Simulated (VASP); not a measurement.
Here is a VASP 6.6.1 calculation.

File INCAR:

```
PREC = Accurate
ENCUT = 520
EDIFF = 1E-6
ISMEAR = 0
SIGMA = 0.1
LREAL = F
LASPH = T
NELM = 100
ALGO = Fast
ISIF = 2
LWAVE = F
LCHARG = T
LDIPOL = T
IDIPOL = 3
DIPOL = 0.5 0.5 0.500
GGA = PE
IVDW = 12
LELF = T
LVHAR = T
LVACPOTAV = T
NBANDS = 20
```

Contents of KPOINTS:

```
regular mesh
0
Gamma
  15 15 1
```

Contents of POSCAR:

```
NbTe2
1.0
    3.5223179997      0.0000000000      0.0000000000
   -1.7611589999      3.1126702734      0.0000000000
    0.0000000000      0.0000000000     32.0000000000
Nb Te
1 2
Direct
    0.0000000000      0.0000000000      0.5000000000
    0.3313509051      0.6627018102      0.5591578207
    0.6686490949      0.3372981898      0.4408421793
```

Potentials or basis: VASP PAW PBE potentials, release 64 (Nb_sv, Te).

Run with:

```bash
$ cat potpaw_PBE.64/Nb_sv/POTCAR potpaw_PBE.64/Te/POTCAR > POTCAR
$ mpirun -np 1 vasp_std > vasp.out
```

(1) What does it give for the largest force?

(2) Predict the work function of the upper face.

(3) Predict the work function of the lower face.

(4) Estimate the dispersion energy per atom.

Answers

(1) 0.014 eV/Å.

(2) 4.55 eV.

(3) 4.55 eV.

(4) -0.403 eV.

Cost: the PBE+D3(BJ) single point behind this (3 atoms in its input) took 7 min on one MPI rank of Intel Xeon 6975P-C (Granite Rapids). The host was shared with other jobs, which can slow a run.
